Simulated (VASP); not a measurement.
# A VASP study of SrTiO3 (Tausonite) (PBEsol): structure first, properties next, part 5 of 10

Aim: relax SrTiO3 (Tausonite) with PBEsol, compute its properties on that cell and hold them against experiment. Left out of this account: 1 further run (relaxation: it shows nothing beyond the runs told). The start is a cell from a database of measured crystal structures.

VASP 6.6.1, plane waves and PAW; the level of theory is named at each step.

So far, gap on the k-mesh (eV): step 2 (full relaxation (PBEsol)) 1.81; step 5 (density of states (PBEsol)) 1.85; step 6 (zone-centre phonons (PBEsol)) 1.84; step 7 (volume scan with PBEsol, volume scale 0.94) 1.91; step 8 (volume scan with PBEsol, volume scale 0.96) 1.88.

## 9. Volume scan with PBEsol, volume scale 0.98

Level of this step: PBEsol; plane waves and PAW (Sr_sv, Ti_sv, O) (VASP).

Input file INCAR:

```
SYSTEM = SrTiO3
PREC = Accurate
ENCUT = 520
EDIFF = 1E-06
NELM = 100
ISMEAR = 0
SIGMA = 0.05
LREAL = .FALSE.
ALGO = Normal
GGA = PS
NBANDS = 26
LASPH = .TRUE.
LORBIT = 11
LWAVE = .FALSE.
LCHARG = .FALSE.
KPAR = 4
ISIF = 2
```

Input file POSCAR:

```
SrTiO3
1.0
    3.8697909536      0.0000000000      0.0000000000
    0.0000000000      3.8697909536      0.0000000000
    0.0000000000      0.0000000000      3.8697909536
Sr Ti O
1 1 3
Direct
    0.5000000000      0.5000000000      0.5000000000
    0.0000000000      0.0000000000      0.0000000000
    0.5000000000      0.0000000000      0.0000000000
    0.0000000000      0.5000000000      0.0000000000
    0.0000000000      0.0000000000      0.5000000000
```

Input file KPOINTS:

```
Automatic mesh
0
Gamma
6 6 6
0 0 0
```

PAW data sets: Sr_sv, Ti_sv and O (PBE family, release 64).

On the command line:

```sh
$ mpirun -np 4 vasp_std
```

Log:

```text
[... set-up lines as in an earlier step ...]
 entering main loop
       N       E                     dE             d eps       ncg     rms          rms(c)
DAV:   1     0.441845656475E+03    0.44185E+03   -0.21040E+04  1040   0.168E+03
DAV:   2    -0.813320485251E+01   -0.44998E+03   -0.43476E+03  1230   0.459E+02
DAV:   3    -0.491150832615E+02   -0.40982E+02   -0.40583E+02  1212   0.141E+02
DAV:   4    -0.514825121814E+02   -0.23674E+01   -0.23639E+01  1712   0.290E+01
[...]
DAV:   9    -0.420065098237E+02    0.96440E-01   -0.43578E-01  1316   0.702E+00    0.102E+00
DAV:  10    -0.420118196074E+02   -0.53098E-02   -0.15961E-01  1244   0.258E+00    0.967E-01
DAV:  11    -0.420002554593E+02    0.11564E-01   -0.46356E-02  1584   0.193E+00    0.192E-01
   1 F= -.42000080E+02 E0= -.42000080E+02  d E =-.169548E-17
```

Run time: 41 s. Hardware: 4 MPI ranks of AMD EPYC 7R43, shared host; peak memory 0.61 GiB.

Parts of OUTCAR (step 9):

```text
  Total        1.4127904      1.4127904      1.4127904      0.0000000     -0.0000000     -0.0000000
  in kB       39.0594221     39.0594221     39.0594221      0.0000000     -0.0000000     -0.0000000
  external PRESSURE =      39.0594221 kB  Pullay stress =       0.0000000 kB

 POSITION                                       TOTAL-FORCE (eV/Angst)
 -----------------------------------------------------------------------------------
      1.93490      1.93490      1.93490         0.000000      0.000000      0.000000
      0.00000      0.00000      0.00000         0.000000      0.000000      0.000000
      1.93490      0.00000      0.00000         0.000000      0.000000      0.000000
      0.00000      1.93490      0.00000         0.000000      0.000000      0.000000
      0.00000      0.00000      1.93490         0.000000      0.000000      0.000000
 -----------------------------------------------------------------------------------
    total drift:                               -0.000000     -0.000000      0.000000

  FREE ENERGIE OF THE ION-ELECTRON SYSTEM (eV)
  ---------------------------------------------------
  free  energy   TOTEN  =       -42.0000799088 eV

  energy  without entropy=      -42.0000799088  energy(sigma->0) =      -42.00007991

[... 1 part as in an earlier step ...]

[... 2 further parts left out ...]
[key lines of the parts left out:]
E-fermi :   4.5391
```

The pressure falls from 8.27 to 3.91 GPa.

The run ends at a pressure of 3.91 GPa.

## 10. Volume scan with PBEsol, volume scale 1

INCAR is that of step 9.

Edit POSCAR of step 9 so:

```diff
@@ -2,5 +2,5 @@
 1.0
-    3.8697909536      0.0000000000      0.0000000000
-    0.0000000000      3.8697909536      0.0000000000
-    0.0000000000      0.0000000000      3.8697909536
+    3.8959389830      0.0000000000      0.0000000000
+    0.0000000000      3.8959389830      0.0000000000
+    0.0000000000      0.0000000000      3.8959389830
 Sr Ti O
```

KPOINTS is that of step 9.

On the command line:

```sh
$ mpirun -np 4 vasp_std
```

Log:

```text
[... set-up lines as in an earlier step ...]
 entering main loop
       N       E                     dE             d eps       ncg     rms          rms(c)
DAV:   1     0.429235980162E+03    0.42924E+03   -0.20735E+04  1040   0.167E+03
DAV:   2    -0.447220459255E+01   -0.43371E+03   -0.42134E+03  1200   0.460E+02
DAV:   3    -0.491362584692E+02   -0.44664E+02   -0.44287E+02  1200   0.144E+02
DAV:   4    -0.515952813625E+02   -0.24590E+01   -0.24563E+01  1836   0.299E+01
[...]
DAV:  15    -0.420158681557E+02    0.51223E-05   -0.51466E-05  1458   0.674E-02    0.202E-02
DAV:  16    -0.420158668611E+02    0.12946E-05   -0.87499E-06  1220   0.376E-02    0.498E-03
DAV:  17    -0.420158668502E+02    0.10857E-07   -0.50981E-07   816   0.760E-03
   1 F= -.42015867E+02 E0= -.42015867E+02  d E =-.317166E-29
```

Elapsed: 36 s, on 4 MPI ranks; peak memory 0.64 GiB.

From OUTCAR (step 10):

```text
  Total        0.0015583      0.0015583      0.0015583      0.0000000      0.0000000     -0.0000000
  in kB        0.0422220      0.0422220      0.0422220      0.0000000      0.0000000     -0.0000000
  external PRESSURE =       0.0422220 kB  Pullay stress =       0.0000000 kB

  FREE ENERGIE OF THE ION-ELECTRON SYSTEM (eV)
  ---------------------------------------------------
  free  energy   TOTEN  =       -42.0158668502 eV

  energy  without entropy=      -42.0158668502  energy(sigma->0) =      -42.01586685

[... 3 parts as in an earlier step ...]

[... 1 further part left out ...]
[key lines of the parts left out:]
E-fermi :   4.4706
```

The pressure falls from 3.91 to 0.00 GPa.

The run ends at a pressure of 0.00 GPa.

## 11. Volume scan with PBEsol, volume scale 1.02

INCAR is that of step 10.

Edit POSCAR of step 10 so:

```diff
@@ -2,5 +2,5 @@
 1.0
-    3.8959389830      0.0000000000      0.0000000000
-    0.0000000000      3.8959389830      0.0000000000
-    0.0000000000      0.0000000000      3.8959389830
+    3.9217406553      0.0000000000      0.0000000000
+    0.0000000000      3.9217406553      0.0000000000
+    0.0000000000      0.0000000000      3.9217406553
 Sr Ti O
```

KPOINTS is that of step 10.

On the command line:

```sh
$ mpirun -np 4 vasp_std
```

Log:

```text
[... set-up lines as in an earlier step ...]
 entering main loop
       N       E                     dE             d eps       ncg     rms          rms(c)
DAV:   1     0.426754702250E+03    0.42675E+03   -0.20695E+04  1040   0.165E+03
DAV:   2    -0.100722093150E+02   -0.43683E+03   -0.42243E+03  1252   0.455E+02
DAV:   3    -0.494980529156E+02   -0.39426E+02   -0.39071E+02  1256   0.139E+02
DAV:   4    -0.516618803290E+02   -0.21638E+01   -0.21605E+01  1728   0.274E+01
[...]
DAV:  15    -0.420040995014E+02    0.71962E-05   -0.59530E-05  1468   0.723E-02    0.200E-02
DAV:  16    -0.420040983546E+02    0.11468E-05   -0.86214E-06  1238   0.337E-02    0.501E-03
DAV:  17    -0.420040983002E+02    0.54350E-07   -0.53314E-07   794   0.807E-03
   1 F= -.42004098E+02 E0= -.42004098E+02  d E =-.372076E-21
```

The job ended after 39 s (4 MPI ranks; peak memory 0.62 GiB; 1.7 min of CPU time).

Parts of OUTCAR (step 11):

```text
  Total       -1.3165292     -1.3165292     -1.3165292     -0.0000000     -0.0000000     -0.0000000
  in kB      -34.9707102    -34.9707102    -34.9707102     -0.0000000     -0.0000000     -0.0000000
  external PRESSURE =     -34.9707102 kB  Pullay stress =       0.0000000 kB

 POSITION                                       TOTAL-FORCE (eV/Angst)
 -----------------------------------------------------------------------------------
      1.96087      1.96087      1.96087         0.000000      0.000000      0.000000
      0.00000      0.00000      0.00000         0.000000      0.000000      0.000000
      1.96087      0.00000      0.00000         0.000000      0.000000      0.000000
      0.00000      1.96087      0.00000         0.000000      0.000000      0.000000
      0.00000      0.00000      1.96087         0.000000      0.000000      0.000000
 -----------------------------------------------------------------------------------
    total drift:                                0.000000     -0.000000      0.000000

  FREE ENERGIE OF THE ION-ELECTRON SYSTEM (eV)
  ---------------------------------------------------
  free  energy   TOTEN  =       -42.0040983002 eV

  energy  without entropy=      -42.0040983002  energy(sigma->0) =      -42.00409830

[... 1 part as in an earlier step ...]

[... 2 further parts left out ...]
[key lines of the parts left out:]
E-fermi :   4.2432
```

The pressure falls from 0.00 to -3.50 GPa.

The run ends at a pressure of -3.50 GPa.

## 12. Volume scan with PBEsol, volume scale 1.04

INCAR is that of step 11.

Edit POSCAR of step 11 so:

```diff
@@ -2,5 +2,5 @@
 1.0
-    3.9217406553      0.0000000000      0.0000000000
-    0.0000000000      3.9217406553      0.0000000000
-    0.0000000000      0.0000000000      3.9217406553
+    3.9472072173      0.0000000000      0.0000000000
+    0.0000000000      3.9472072173      0.0000000000
+    0.0000000000      0.0000000000      3.9472072173
 Sr Ti O
```

KPOINTS is that of step 11.

On the command line:

```sh
$ mpirun -np 4 vasp_std
```

Log:

```text
[... set-up lines as in an earlier step ...]
 entering main loop
       N       E                     dE             d eps       ncg     rms          rms(c)
DAV:   1     0.421302710191E+03    0.42130E+03   -0.21124E+04  1040   0.166E+03
DAV:   2    -0.114203535956E+02   -0.43272E+03   -0.41994E+03  1202   0.453E+02
DAV:   3    -0.495464541670E+02   -0.38126E+02   -0.37954E+02  1234   0.137E+02
DAV:   4    -0.517169119661E+02   -0.21705E+01   -0.21671E+01  1752   0.277E+01
[...]
DAV:  14    -0.419677309354E+02   -0.77763E-05   -0.15530E-04  1348   0.127E-01    0.275E-02
DAV:  15    -0.419677233710E+02    0.75644E-05   -0.56901E-05  1446   0.719E-02    0.185E-02
DAV:  16    -0.419677225862E+02    0.78484E-06   -0.88616E-06  1234   0.332E-02
   1 F= -.41967723E+02 E0= -.41967723E+02  d E =-.124059E-27
```

Run time: 38 s. Hardware: 4 MPI ranks; peak memory 0.62 GiB; 97 s of CPU time.

OUTCAR, selected parts (step 12):

```text
  Total       -2.5481197     -2.5481197     -2.5481197      0.0000000      0.0000000      0.0000000
  in kB      -66.3835726    -66.3835726    -66.3835726      0.0000000      0.0000000      0.0000000
  external PRESSURE =     -66.3835726 kB  Pullay stress =       0.0000000 kB

 POSITION                                       TOTAL-FORCE (eV/Angst)
 -----------------------------------------------------------------------------------
      1.97360      1.97360      1.97360         0.000000      0.000000      0.000000
      0.00000      0.00000      0.00000         0.000000      0.000000      0.000000
      1.97360      0.00000      0.00000         0.000000      0.000000      0.000000
      0.00000      1.97360      0.00000         0.000000      0.000000      0.000000
      0.00000      0.00000      1.97360         0.000000      0.000000      0.000000
 -----------------------------------------------------------------------------------
    total drift:                                0.000000     -0.000000      0.000000

  FREE ENERGIE OF THE ION-ELECTRON SYSTEM (eV)
  ---------------------------------------------------
  free  energy   TOTEN  =       -41.9677225862 eV

  energy  without entropy=      -41.9677225862  energy(sigma->0) =      -41.96772259

[... 1 part as in an earlier step ...]

[... 2 further parts left out ...]
[key lines of the parts left out:]
E-fermi :   4.1409
```

The pressure falls from -3.50 to -6.64 GPa.

The run ends at a pressure of -6.64 GPa.

## 13. Volume scan with PBEsol, volume scale 1.06

A prediction first. A parabola through the 6 pressures of evenly scaled cells so far, P = 0.00 -185.5 t +424 t² GPa with t = ln(V/V₁) and V₁ the volume at scale 1, gives -9.38 GPa at t = +0.0583.

INCAR is that of step 12.

Edit POSCAR of step 12 so:

```diff
@@ -2,5 +2,5 @@
 1.0
-    3.9472072173      0.0000000000      0.0000000000
-    0.0000000000      3.9472072173      0.0000000000
-    0.0000000000      0.0000000000      3.9472072173
+    3.9723493424      0.0000000000      0.0000000000
+    0.0000000000      3.9723493424      0.0000000000
+    0.0000000000      0.0000000000      3.9723493424
 Sr Ti O
```

KPOINTS is that of step 12.

On the command line:

```sh
$ mpirun -np 4 vasp_std
```

Log:

```text
[... set-up lines as in an earlier step ...]
 entering main loop
       N       E                     dE             d eps       ncg     rms          rms(c)
DAV:   1     0.435750294577E+03    0.43575E+03   -0.21171E+04  1040   0.165E+03
DAV:   2    -0.647162607161E+01   -0.44222E+03   -0.42748E+03  1200   0.451E+02
DAV:   3    -0.492024102930E+02   -0.42731E+02   -0.42423E+02  1210   0.141E+02
DAV:   4    -0.517451151597E+02   -0.25427E+01   -0.25392E+01  1774   0.290E+01
[...]
DAV:  14    -0.419092944894E+02    0.26412E-04   -0.51373E-04  1444   0.172E-01    0.320E-02
DAV:  15    -0.419092838253E+02    0.10664E-04   -0.59120E-05  1454   0.736E-02    0.155E-02
DAV:  16    -0.419092840186E+02   -0.19325E-06   -0.93538E-06  1246   0.244E-02
   1 F= -.41909284E+02 E0= -.41909284E+02  d E =-.965686E-23
```

It took 38 s on 4 MPI ranks; peak memory 0.63 GiB.

Parts of OUTCAR (step 13):

```text
  Total       -3.7008460     -3.7008460     -3.7008460      0.0000000      0.0000000     -0.0000000
  in kB      -94.5952426    -94.5952426    -94.5952426      0.0000000      0.0000000     -0.0000000
  external PRESSURE =     -94.5952426 kB  Pullay stress =       0.0000000 kB

 POSITION                                       TOTAL-FORCE (eV/Angst)
 -----------------------------------------------------------------------------------
      1.98617      1.98617      1.98617         0.000000      0.000000      0.000000
      0.00000      0.00000      0.00000         0.000000      0.000000      0.000000
      1.98617      0.00000      0.00000         0.000000      0.000000      0.000000
      0.00000      1.98617      0.00000         0.000000      0.000000      0.000000
      0.00000      0.00000      1.98617         0.000000      0.000000      0.000000
 -----------------------------------------------------------------------------------
    total drift:                                0.000000     -0.000000      0.000000

  FREE ENERGIE OF THE ION-ELECTRON SYSTEM (eV)
  ---------------------------------------------------
  free  energy   TOTEN  =       -41.9092840186 eV

  energy  without entropy=      -41.9092840186  energy(sigma->0) =      -41.90928402

[... 1 part as in an earlier step ...]

[... 2 further parts left out ...]
[key lines of the parts left out:]
E-fermi :   3.9511
```

The pressure falls from -6.64 to -9.46 GPa. The parabola predicted -9.38 GPa, +0.08 GPa off.

## 14. Comparing the runs

Times are for 4 MPI ranks of AMD EPYC 7R43, shared host. Results by setting:

```tsv
no.	volume scale	energy above the lowest point (meV/atom)	pressure (GPa)	gap on the k-mesh (eV)	time	memory (GiB)
1	0.94	28.43	13.11	1.914	30 s	0.56
2	0.96	12.38	8.270	1.88	35 s	0.61
3	0.98	3.16	3.906	1.846	41 s	0.61
4	1	0	0.004222	1.812	36 s	0.64
5	1.02	2.35	-3.497	1.778	39 s	0.62
6	1.04	9.63	-6.638	1.743	38 s	0.62
7	1.06	21.32	-9.460	1.709	38 s	0.63
```

## 15. Fit for PBEsol

This step: Birch-Murnaghan fit, PBEsol; plane waves and PAW (VASP 6.6.1).

No new run; the numbers come from the runs before.

Numbers from this step:

* pressure derivative of the bulk modulus: 4.369
* r.m.s. error of the fit: 6.12e-6 eV/atom
* minimum inside the sampled range: yes
* bulk modulus: 184.6 GPa
* equilibrium volume of the fit: 11.84 Å³/atom

Table of energy above the fitted minimum by volume:

```tsv
volume (Å³/atom)	energy above the fitted minimum (eV/atom)
11.117	0.0284
11.354	0.0124
11.590	0.00316
11.827	-1.5e-6
12.063	0.00235
12.300	0.00963
12.536	0.0213
```

The fitted volume lies +0.11 % from the relaxed one. At a finite cutoff and mesh the minimum of the energy and the zero of the stress don't quite coincide, and the relaxation stops at a threshold.

(Continued in part 6 of 10.)

[Lines on the potential files, build, host, timing and source positions are cut from VASP's logs without a mark.]

[Logs are printed without paths, hosts, clocks, repeated set-up lines and the standing remarks that a program may print on its own settings, such as how far it seeks lower states.]

[Hosts, paths, dates, database ids (printed as entryN), source tags and the programs' standing remarks are cut or masked in the printed files.]

[A measured line is paired with the nearest computed mode of its activity, which favours agreement.]

[In band tables of VASP the shares of atoms and orbitals are scaled to a sum of 1 inside the atoms' spheres.]
